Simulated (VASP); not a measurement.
These are PBE GGA, VASP's PBE PAW potentials (set 64) (plane waves; VASP) values and carry that method's errors.

The input files of a VASP run:

**INCAR**
```
ALGO  =  Fast
EDIFF  =  1E-5
EDIFFG  =  -0.03
ENCUT  =  400
GGA  =  PE
IBRION  =  2
ISIF  =  2
ISMEAR  =  0
LASPH  =  .TRUE.
LCHARG  =  .FALSE.
LMAXMIX  =  4
LREAL  =  .FALSE.
LWAVE  =  .FALSE.
NELM  =  100
NELMIN  =  4
NSW  =  20
PREC  =  Normal
SIGMA  =  0.05
SYSTEM  =  SnO
```

POSCAR:
```
SnO
1
    3.8553116067     0.0000000000     0.0000000000
    0.0000000000     3.8553116067     0.0000000000
    0.0000000000     0.0000000000     4.9853107951
Sn O
2 2
Direct
  0.0000000000   0.5000000000   0.2353700000
  0.5000000000   0.0000000000   0.7646300000
  0.5000000000   0.5000000000   0.0000000000
  0.0000000000   0.0000000000   0.0000000000
```

### KPOINTS
```
Automatic mesh
0
Gamma
7 7 6
0 0 0
```

POTCAR, in this order: Sn O (PBE.64 set). Program: vasp_std.

Output of the run:

OUTCAR:
```
 ion  position               nearest neighbor table
   1  0.000  0.500  0.235-   3 2.26   4 2.26   4 2.26   3 2.26   2 3.60   2 3.60   2 3.60   2 3.60
  LATTYP: Found a simple tetragonal cell.
 ALAT       =     3.8553116067
 C/A-ratio  =     1.2931019081
 Subroutine PRICEL returns:
 Original cell was already a primitive cell.
 Subroutine GETGRP returns: Found 16 space group operations
The static configuration has the point symmetry D_2d.
 The point group associated with its full space group is D_4h.
The dynamic configuration has the point symmetry D_2d.
 Subroutine INISYM returns: Found 16 space group operations
 Subroutine IBZKPT returns following result:
 Found     40 irreducible k-points:

 Following reciprocal coordinates:
            Coordinates               Weight
  0.000000  0.000000  0.000000      1.000000
  0.142857  0.000000  0.000000      4.000000
  0.285714  0.000000  0.000000      4.000000
  0.428571  0.000000  0.000000      4.000000
  0.142857  0.142857  0.000000      4.000000
  0.285714  0.142857  0.000000      8.000000
  0.428571  0.142857  0.000000      8.000000
  0.285714  0.285714  0.000000      4.000000
  0.428571  0.285714  0.000000      8.000000
  0.428571  0.428571  0.000000      4.000000
  0.000000  0.000000  0.166667      2.000000
  0.142857  0.000000  0.166667      8.000000
  0.285714  0.000000  0.166667      8.000000
  0.428571  0.000000  0.166667      8.000000
  0.142857  0.142857  0.166667      8.000000
  0.285714  0.142857  0.166667     16.000000
  0.428571  0.142857  0.166667     16.000000
  0.285714  0.285714  0.166667      8.000000
  0.428571  0.285714  0.166667     16.000000
  0.428571  0.428571  0.166667      8.000000
  0.000000  0.000000  0.333333      2.000000
  0.142857  0.000000  0.333333      8.000000
  0.285714  0.000000  0.333333      8.000000
...
```

File OSZICAR:
```
       N       E                     dE             d eps       ncg     rms          rms(c)
DAV:   1     0.798913752444E+02    0.79891E+02   -0.74565E+03  1120   0.981E+02
DAV:   2    -0.192716684454E+02   -0.99163E+02   -0.95238E+02  1466   0.202E+02
DAV:   3    -0.266103053854E+02   -0.73386E+01   -0.73064E+01  1390   0.631E+01
DAV:   4    -0.266951904161E+02   -0.84885E-01   -0.84838E-01  1394   0.679E+00
DAV:   5    -0.266966767191E+02   -0.14863E-02   -0.14857E-02  1406   0.780E-01    0.117E+01
RMM:   6    -0.229272546993E+02    0.37694E+01   -0.17537E+01  1124   0.267E+01    0.470E+00
RMM:   7    -0.229017297156E+02    0.25525E-01   -0.16363E+00  1147   0.687E+00    0.255E+00
RMM:   8    -0.228828427749E+02    0.18887E-01   -0.36119E-01  1124   0.505E+00    0.727E-01
RMM:   9    -0.228783345924E+02    0.45082E-02   -0.14153E-01  1232   0.187E+00    0.174E-01
RMM:  10    -0.228799989092E+02   -0.16643E-02   -0.14852E-02  1211   0.647E-01    0.159E-01
RMM:  11    -0.228796952100E+02    0.30370E-03   -0.27380E-03  1127   0.353E-01    0.393E-02
RMM:  12    -0.228796981214E+02   -0.29114E-05   -0.34946E-04  1167   0.129E-01    0.111E-02
RMM:  13    -0.228797087925E+02   -0.10671E-04   -0.10283E-04  1026   0.562E-02    0.126E-02
RMM:  14    -0.228797063463E+02    0.24462E-05   -0.30148E-05   830   0.325E-02
   1 F= -.22879706E+02 E0= -.22879706E+02  d E =-.228797E+02
       N       E                     dE             d eps       ncg     rms          rms(c)
DAV:   1    -0.228840728709E+02   -0.43641E-02   -0.50098E-02  1492   0.131E+00    0.100E-01
RMM:   2    -0.228838063787E+02    0.26649E-03   -0.16309E-03  1120   0.242E-01    0.646E-02
RMM:   3    -0.228836688260E+02    0.13755E-03   -0.71330E-04  1126   0.178E-01    0.196E-02
RMM:   4    -0.228836812756E+02   -0.12450E-04   -0.13111E-04  1005   0.592E-02    0.124E-02
RMM:   5    -0.228836815950E+02   -0.31939E-06   -0.17370E-05   718   0.265E-02
   2 F= -.22883682E+02 E0= -.22883682E+02  d E =-.397525E-02
       N       E                     dE             d eps       ncg     rms          rms(c)
DAV:   1    -0.228837396082E+02   -0.58333E-04   -0.81300E-04  1528   0.166E-01    0.131E-02
RMM:   2    -0.228837359739E+02    0.36343E-05   -0.23318E-05   749   0.304E-02    0.813E-03
RMM:   3    -0.228837348336E+02    0.11403E-05   -0.12457E-05   628   0.239E-02    0.248E-03
RMM:   4    -0.228837349995E+02   -0.16595E-06   -0.13486E-06   437   0.732E-03
   3 F= -.22883735E+02 E0= -.22883735E+02  d E =-.402865E-02
```

### OUTCAR
```
------------------------ aborting loop because EDIFF is reached ----------------------------------------
  FORCE on cell =-STRESS in cart. coord.  units (eV):
  Direction    XX          YY          ZZ          XY          YZ          ZX
  --------------------------------------------------------------------------------------
  Total       -1.0877583     -1.0877583     -1.0662374      0.0000000      0.0000000      0.0000000
  in kB      -23.5196997    -23.5196997    -23.0543724      0.0000000      0.0000000      0.0000000
  external PRESSURE =     -23.3645906 kB  Pullay stress =       0.0000000 kB
  volume of cell :       74.10
      direct lattice vectors                 reciprocal lattice vectors
     3.855311607  0.000000000  0.000000000     0.259382406  0.000000000  0.000000000
     0.000000000  3.855311607  0.000000000     0.000000000  0.259382406  0.000000000
     0.000000000  0.000000000  4.985310795     0.000000000  0.000000000  0.200589299
 POSITION                                       TOTAL-FORCE (eV/Angst)
 -----------------------------------------------------------------------------------
      0.00000      1.92766      1.15866        -0.000000      0.000000      0.000729
      1.92766      0.00000      3.82665         0.000000      0.000000     -0.000729
      1.92766      1.92766      0.00000        -0.000000      0.000000      0.000000
      0.00000      0.00000      0.00000         0.000000      0.000000      0.000000
 -----------------------------------------------------------------------------------
    total drift:                                0.000000      0.000000     -0.000000
  FREE ENERGIE OF THE ION-ELECTRON SYSTEM (eV)
  ---------------------------------------------------
  free  energy   TOTEN  =       -22.8837349995 eV

  energy  without entropy=      -22.8837349995  energy(sigma->0) =      -22.88373500

 reached required accuracy - stopping structural energy minimisation
```
(Selected blocks of OUTCAR.)

### CONTCAR
```
SnO
   1.00000000000000
     3.8553116066999999    0.0000000000000000    0.0000000000000000
     0.0000000000000000    3.8553116066999999    0.0000000000000000
     0.0000000000000000    0.0000000000000000    4.9853107951000002
  Sn              O
     2     2
Direct
     0.0000000000000000    0.5000000000000000    0.2324148366572400
     0.5000000000000000    0.0000000000000000    0.7675851633427599
     0.5000000000000000    0.5000000000000000    0.0000000000000000
     0.0000000000000000    0.0000000000000000    0.0000000000000000
```

At this cut-off the stress carries a Pulay error, which pulls relaxed volumes low. Without a dispersion term in the relaxation, distances and binding between the weakly bound layers, chains or molecules are unreliable, and so is what depends on them.

The structure comes from a computed database's SnO entry (P4/nmm); how it stands against other phases isn't given here. This run relaxes the ions in a fixed cell. Symmetry was kept, so distortions that lower it aren't found.
